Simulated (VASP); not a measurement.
# GaBiSe4 (P4/mmm) in VASP: notebook

Runs on GaBiSe4. Level: PBE. Tasks: relaxation of cell and atoms.

Everything below comes from runs of VASP 6.6.1. Logs are shortened: lines on timing, memory, paths and dates and some standing lists are left out, and cuts for length are marked.

### 1 The structure

It takes space group P4/mmm (No. 123, tetragonal). Conventional cell: a = 4.268 Å, b = 4.268 Å, c = 7.305 Å, α = 90.00°, β = 90.00°, γ = 90.00°. Ga (site symmetry 4/mmm) is surrounded by 6 Se at 2.10 to 2.13 Å. Bi (site symmetry 4/mmm) is surrounded by 8 Se at 3.39 Å. Around Se (site symmetry 4mm) lie 1 Ga at 2.10 Å. Se (site symmetry mmm) has 2 Ga at 2.13 Å as nearest neighbours.

The cell was built by a generator and needn't be a form met in nature.

### 2 Relaxation of cell and atoms, PBE

Input file INCAR:

```
SYSTEM = GaBiSe4
PREC = Normal ; ENCUT = 520
EDIFF = 1E-4 ; ISMEAR = 0
SIGMA = 0.15 ; LREAL = .FALSE.
LASPH = .TRUE. ; NELM = 60
ALGO = Fast ; ISIF = 3
LWAVE = .FALSE. ; LCHARG = .FALSE.
GGA = PE ; IBRION = 2
NSW = 24 ; EDIFFG = -0.08
```

Input file KPOINTS:

```
regular mesh
0
G
  3 3 2
  0 0 0
```

Input file POSCAR:

```
GaBiSe4
1.0
    4.2677789700      0.0000000000      0.0000000000
    0.0000000000      4.2677789700      0.0000000000
    0.0000000000      0.0000000000      7.3054690300
Ga Bi Se
1 1 4
Direct
    0.5000000000      0.5000000000      0.5000000000
    0.0000000000      0.0000000000      0.0000000000
    0.5000000000      0.5000000000      0.7872163700
    0.5000000000      0.5000000000      0.2127836300
    0.5000000000      0.0000000000      0.5000000000
    0.0000000000      0.5000000000      0.5000000000
```

Potentials or basis: VASP PAW PBE potentials, release 64 (Ga_d, Bi_d, Se).

The run is started by

```console
> cat potpaw_PBE.64/Ga_d/POTCAR potpaw_PBE.64/Bi_d/POTCAR potpaw_PBE.64/Se/POTCAR > POTCAR
> mpirun -np 1 vasp_std > vasp.out
```

OUTCAR:

```text
SYSTEM = GaBiSe4
   PREC = Normal
   ENCUT = 520
   EDIFF = 1E-4
   ISMEAR = 0
   LREAL = .FALSE.
   LASPH = .TRUE.
   NELM = 60
   ISIF = 3
   GGA = PE
   IBRION = 2
   NSW = 24
   EDIFFG = -0.08

 ion  position               nearest neighbor table
   1  0.500  0.500  0.500-   3 2.10   4 2.10   5 2.13   6 2.13   5 2.13   6 2.13
   2  0.000  0.000  0.000-
   3  0.500  0.500  0.787-   1 2.10
   4  0.500  0.500  0.213-   1 2.10
   5  0.500  0.000  0.500-   1 2.13   1 2.13
   6  0.000  0.500  0.500-   1 2.13   1 2.13

  LATTYP: Found a simple tetragonal cell.
 ALAT       =     4.2677789700
 C/A-ratio  =     1.7117730514

  Lattice vectors:

 A1 = (   4.2677789700,   0.0000000000,   0.0000000000)
 A2 = (   0.0000000000,   4.2677789700,   0.0000000000)
 A3 = (   0.0000000000,   0.0000000000,   7.3054690300)

Analysis of symmetry for initial positions (statically):
=====================================================================
 Subroutine PRICEL returns:
 Original cell was already a primitive cell.

 Routine SETGRP: Setting up the symmetry group for a
 simple tetragonal supercell.

 Subroutine GETGRP returns: Found 16 space group operations
 (whereof 16 operations were pure point group operations)
 out of a pool of 16 trial point group operations.

The static configuration has the point symmetry D_4h.

Analysis of symmetry for dynamics (positions and initial velocities):
=====================================================================
 Subroutine PRICEL returns:
 Original cell was already a primitive cell.

 Routine SETGRP: Setting up the symmetry group for a
 simple tetragonal supercell.

 Subroutine GETGRP returns: Found 16 space group operations
 (whereof 16 operations were pure point group operations)
 out of a pool of 16 trial point group operations.

The dynamic configuration has the point symmetry D_4h.

 Subroutine INISYM returns: Found 16 space group operations
 (whereof 16 operations are pure point group operations),
 and found     1 'primitive' translations

----------------------------------------------------------------------------------------

                                     Primitive cell

  volume of cell :     133.0614

  direct lattice vectors                    reciprocal lattice vectors
     4.267778970  0.000000000  0.000000000     0.234313915  0.000000000  0.000000000
     0.000000000  4.267778970  0.000000000     0.000000000  0.234313915  0.000000000
     0.000000000  0.000000000  7.305469030     0.000000000  0.000000000  0.136883751

  length of vectors
     4.267778970  4.267778970  7.305469030     0.234313915  0.234313915  0.136883751
[... 70 lines left out ...]
   EDIFF  = 0.1E-03   stopping-criterion for ELM
   LREAL  =      F    real-space projection
   EDIFFG = -.8E-01   stopping-criterion for IOM
   NSW    =     24    number of steps for IOM
   IBRION =      2    ionic relax: 0-MD 1-quasi-New 2-CG
   NFREE  =      1    steps in history (QN), initial steepest desc. (CG)
   ISIF   =      3    stress and relaxation
   ISYM   =      2    0-nonsym 1-usesym 2-fastsym
   POTIM  = 0.5000    time-step for ionic-motion
   TEBEG  =    0.0;   TEEND  =   0.0 temperature during run
   PSTRESS=    0.0 pullay stress
   NELECT =      52.0000    total number of electrons
   NUPDOWN=      -1.0000    fix difference up-down
   EMIN   =  10.00;   EMAX   =-10.00  energy-range for DOS
   EFERMI =   0.00;   METHOD = LEGACY
   ISMEAR =     0;   SIGMA  =   0.15  broadening in eV -4-tet -1-fermi 0-gaus
   EFERMI_NEDOS =   21; number of points for ismear=-14 and -15
   IALGO  =     68    algorithm
   IMIX   =      4    mixing-type and parameters
     AMIX     =   0.40;   BMIX     =  1.00
     AMIX_MAG =   1.60;   BMIX_MAG =  1.00
  volume/ion in A,a.u.               =      22.18       149.66
  Fermi-wavevector in a.u.,A,eV,Ry     =   1.196902  2.261817 19.491361  1.432575
  Thomas-Fermi vector in A             =   2.332831
   LORBIT       =      0    0 simple, 1 ext, 2 COOP (PROOUT), +10 PAW based schemes
   GGA     = PE    functional components
   LHFCALC =     F    Hartree Fock is set to
   AEXX    =    0.0000 exact exchange contribution
   IVDW    =     0    specifies the selected vdW correction
   LEPSILON=     F    determine dielectric tensor
   LRPA    =     F    only Hartree local field effects (RPA)
 conjugate gradient relaxation of ions
 non-spin polarized calculation
 RMM-DIIS sequential band-by-band and
 Gauss-broadening in eV      SIGMA  =   0.15
  energy-cutoff  :      520.00
  volume of cell :      133.06
 maximum number of plane-waves:      3597
   NGX = 15   NGY = 15   NGZ = 27

--------------------------------------- Ionic step        1  -------------------------------------------

 number of electron      51.9999952 magnetization

 Free energy of the ion-electron system (eV)
  ---------------------------------------------------
  ext. energy  EPLUGINS =         0.00000000
  ---------------------------------------------------
  free energy    TOTEN  =       -13.17449053 eV

  energy without entropy =      -13.13855303  energy(sigma->0) =      -13.15652178

 E-fermi :   5.6363     XC(G=0): -10.1623

 val. band max:        5.6312590314   @ k =   0.0000   0.0000   0.5000
 cond. band min:       5.7749365832   @ k =   0.0000   0.0000   0.5000
 fundamental gap:      0.1436775518
 Fermi energy:         5.6362759793

 k-point     1 :       0.0000    0.0000    0.0000
  band No.  band energies     occupation
      1     -17.7455      2.00000
      2     -17.7218      2.00000
      3     -17.6597      2.00000
      4     -17.6597      2.00000
      5     -17.6500      2.00000
      6     -11.4049      2.00000
[... 306 lines left out ...]
  FREE ENERGIE OF THE ION-ELECTRON SYSTEM (eV)
  ---------------------------------------------------
  free  energy   TOTEN  =       -17.8764335649 eV

  energy  without entropy=      -17.7866425957  energy(sigma->0) =      -17.83153808

[... ionic steps 4 to 21 ...]

--------------------------------------- Ionic step       22  -------------------------------------------

 number of electron      51.9999986 magnetization

------------------------ aborting loop because EDIFF is reached ----------------------------------------
[... 75 lines left out ...]
--------------------------------------- Ionic step       24  -------------------------------------------

 number of electron      51.9999969 magnetization

 Free energy of the ion-electron system (eV)
  ---------------------------------------------------
  ext. energy  EPLUGINS =         0.00000000
  ---------------------------------------------------
  free energy    TOTEN  =       -18.60900004 eV

  energy without entropy =      -18.55883743  energy(sigma->0) =      -18.58391873

 E-fermi :   1.7050     XC(G=0):  -8.0866

 val. band max:        1.6341604320   @ k =   0.3333   0.0000   0.5000
 cond. band min:       1.7176342544   @ k =   0.0000   0.0000   0.0000
 fundamental gap:      0.0834738224
 Fermi energy:         1.7049602876

 k-point     1 :       0.0000    0.0000    0.0000
  band No.  band energies     occupation
      1     -21.7979      2.00000
      2     -21.7903      2.00000
      3     -21.7368      2.00000
      4     -21.7368      2.00000
      5     -21.7323      2.00000
      6     -13.9602      2.00000
[... 226 lines left out ...]
  FREE ENERGIE OF THE ION-ELECTRON SYSTEM (eV)
  ---------------------------------------------------
  free  energy   TOTEN  =       -18.6090000387 eV

  energy  without entropy=      -18.5588374288  energy(sigma->0) =      -18.58391873

 reached required accuracy - stopping structural energy minimisation
```

It took 4.8 min on 1 thread of Intel Xeon Platinum 8259CL at 2.50GHz (Skylake/Cascade Lake), shared host; peak memory 0.18 GiB.

What came out:

| Item | Value |
| --- | --- |
| Free energy | -18.6090 eV |
| Relaxed volume | 34.35 Å³/atom |
| Relaxed cell | a = 4.655 Å, b = 4.655 Å, c = 9.509 Å, α = 90.00°, β = 90.00°, γ = 90.00° |
| Space group after relaxing (to 0.05 Å) | P4/mmm (No. 123) |
| Energy gained by relaxing | 905.8 meV/atom |
| Ionic steps | 24 |
| Pressure after relaxing | 0.0 GPa |
| Largest force after relaxing | 0.041 eV/Å |
| Band gap on the k mesh | none (metal or under the smearing width) |

Forces on the atoms (eV/Å):
```
Ga   0.000  0.000  0.000
Bi   0.000  0.000  0.000
Se   0.000  0.000 -0.041
Se   0.000  0.000  0.041
Se   0.000  0.000  0.000
Se   0.000  0.000  0.000
```

The path:
```
step  energy change (eV)  largest force (eV/Å)  pressure (GPa)  volume (Å³)
   1              0.0000                6.9761           32.15       133.06
   2             -3.4631                0.8688           -6.24       238.45
   3             -4.7019                0.8438           -0.83       184.94
   4             -4.7012                0.8684           -0.52       183.79
   5             -4.7774                0.9363           -0.18       180.89
   6             -4.9549                0.7811            1.55       172.35
   7             -3.7262                6.3200           11.44       155.98
   8             -4.9407                0.8022            1.75       171.72
   9             -4.8280                0.3126            4.96       163.74
  10             -4.9449                0.6960            2.18       170.33
  11             -4.9899                0.5793            2.00       171.18
  12             -5.0731                0.0904            1.86       173.76
  13             -5.1477                0.0367            1.03       177.56
  14             -5.2568                0.0834           -0.59       187.97
  15             -5.2592                0.3461           -2.37       209.47
  16             -5.2819                0.1916           -1.80       200.02
  17             -5.3694                0.2296           -1.02       200.25
  18             -5.4196                0.3020            0.17       200.29
  19             -5.4196                0.3123            0.20       200.28
  20             -5.4262                0.0997            0.26       201.15
  21             -5.4279                0.1078            0.36       201.94
  22             -5.4326                0.0716            0.11       204.35
  23             -5.4333                0.0621            0.14       204.93
  24             -5.4345                0.0413           -0.02       206.08
```

Final structure:
```
CELL_PARAMETERS angstrom
4.65538 0.00000 0.00000
0.00000 4.65538 0.00000
0.00000 0.00000 9.50864
ATOMIC_POSITIONS crystal
Ga 0.50000 0.50000 0.50000
Bi 0.00000 0.00000 0.00000
Se 0.50000 0.50000 0.87451
Se 0.50000 0.50000 0.12549
Se 0.50000 0.00000 0.50000
Se 0.00000 0.50000 0.50000
```

Levels at points of the mesh, in eV from the Fermi level:
```tsv
k point	band 23	band 24	band 25	band 26	band 27	band 28	band 29	band 30
(0.00, 0.00, 0.00)	-0.31	-0.31	-0.31	-0.25	0.01	0.01	1.91	1.91
(0.00, 0.00, 0.50)	-0.31	-0.28	-0.28	-0.27	0.01	0.01	1.91	1.91
```

Caveat: the k mesh is coarse (spacing up to 0.49 Å⁻¹), so the values aren't converged; the volume moved by over 15 % at a fixed basis, so the end points are rough; spin-orbit coupling is left out, which moves the levels of the heavy elements; this functional lacks dispersion, which binds the layers, so the pressure and a relaxed spacing across them are unreliable, and here the layers came unbound; the relaxation stopped at a loose force limit of 0.08 eV/Å, so its end isn't a converged minimum.

### 3 Relaxation of cell and atoms, PBE

This run uses another cell than the first one, of 26.97 Å³/atom, 1.216 times its volume.

INCAR is that of step 2.

Input file KPOINTS:

```
regular mesh
0
G
  3 3 3
  0 0 0
```

Input file POSCAR:

```
GaBiSe4
1.0
    6.1150826700      0.0000000000      0.0000000000
   -3.0575413400      5.2958169400      0.0000000000
    0.0000000000      0.0000000000      4.9966536500
Ga Bi Se
1 1 4
Direct
    0.0000000000      0.0000000000      0.0000000000
    0.6666666700      0.3333333300      0.0000000000
    0.3333333300      0.6666666700      0.0000000000
    0.6595750800      0.8297875400      0.5000000000
    0.1702124600      0.8297875400      0.5000000000
    0.1702124600      0.3404249200      0.5000000000
```

Potentials or basis: VASP PAW PBE potentials, release 64 (Ga_d, Bi_d, Se).

The run is started by

```console
> cat potpaw_PBE.64/Ga_d/POTCAR potpaw_PBE.64/Bi_d/POTCAR potpaw_PBE.64/Se/POTCAR > POTCAR
> mpirun -np 1 vasp_std > vasp.out
```

Wall time 2.9 min (1 thread of Intel Xeon Platinum 8259CL at 2.50GHz (Skylake/Cascade Lake), shared host); peak memory 0.21 GiB.

It converged, with:

```yaml
Free_energy: -18.2388 eV
Relaxed_volume: 23.56 Å³/atom
Relaxed_cell: a = 6.060 Å, b = 6.060 Å, c = 4.446 Å, α = 90.00°, β = 90.00°, γ = 120.00°
Space_group_after_relaxing_to_0.05_Å: P-6m2 (No. 187)
Energy_gained_by_relaxing: 98.8 meV/atom
Ionic_steps: 10
Pressure_after_relaxing: -0.1 GPa
Largest_force_after_relaxing: 0.074 eV/Å
Band_gap_on_the_k_mesh: none (metal or under the smearing width)
```

Forces in eV/Å, atoms in the order of the input:
```
Ga   0.000  0.000  0.000
Bi   0.000  0.000  0.000
Se   0.000  0.000  0.000
Se  -0.064 -0.037  0.000
Se   0.064 -0.037  0.000
Se   0.000  0.074  0.000
```

Stress tensor (GPa, compression positive):
```
-0.19  0.00  0.00
 0.00 -0.19  0.00
 0.00  0.00 -0.03
```

The path:
```tsv
step	energy change (eV)	largest force (eV/Å)	pressure (GPa)	volume (Å³)
1	0.0000	0.0781	-4.88	161.81
2	-0.3671	0.0631	-0.56	143.30
3	-0.3748	0.0644	0.32	140.72
4	-0.5104	0.2144	0.87	138.11
5	-0.1284	0.8237	7.95	129.44
6	-0.5532	0.1479	2.15	135.72
7	-0.5856	0.0358	-0.01	141.70
8	-0.5882	0.0615	0.47	140.35
9	-0.5881	0.0578	0.33	140.51
10	-0.5930	0.0737	-0.14	141.38
```

Final structure:
```cif
data_structure
_symmetry_space_group_name_H-M 'P 1'
_symmetry_Int_Tables_number 1
_cell_length_a 6.0596
_cell_length_b 6.0596
_cell_length_c 4.4458
_cell_angle_alpha 90.000
_cell_angle_beta 90.000
_cell_angle_gamma 120.000
_cell_volume 141.38
loop_
_atom_site_label
_atom_site_type_symbol
_atom_site_fract_x
_atom_site_fract_y
_atom_site_fract_z
_atom_site_occupancy
Ga1 Ga 0.00000 0.00000 0.00000 1
Bi1 Bi 0.66667 0.33333 0.00000 1
Se1 Se 0.33333 0.66667 0.00000 1
Se2 Se 0.65505 0.82752 0.50000 1
Se3 Se 0.17248 0.82752 0.50000 1
Se4 Se 0.17248 0.34495 0.50000 1
```

Levels at points of the mesh, in eV from the Fermi level:
| k point | band 24 | band 25 | band 26 | band 27 | band 28 | band 29 |
| --- | --- | --- | --- | --- | --- | --- |
| (0.00, 0.00, 0.00) | -1.97 | -1.05 | 0.16 | 0.16 | 0.65 | 1.12 |

Caveat: the k mesh is coarse (spacing up to 0.42 Å⁻¹), so the values aren't converged; spin-orbit coupling is left out, which moves the levels of the heavy elements; the relaxation stopped at a loose force limit of 0.08 eV/Å, so its end isn't a converged minimum.
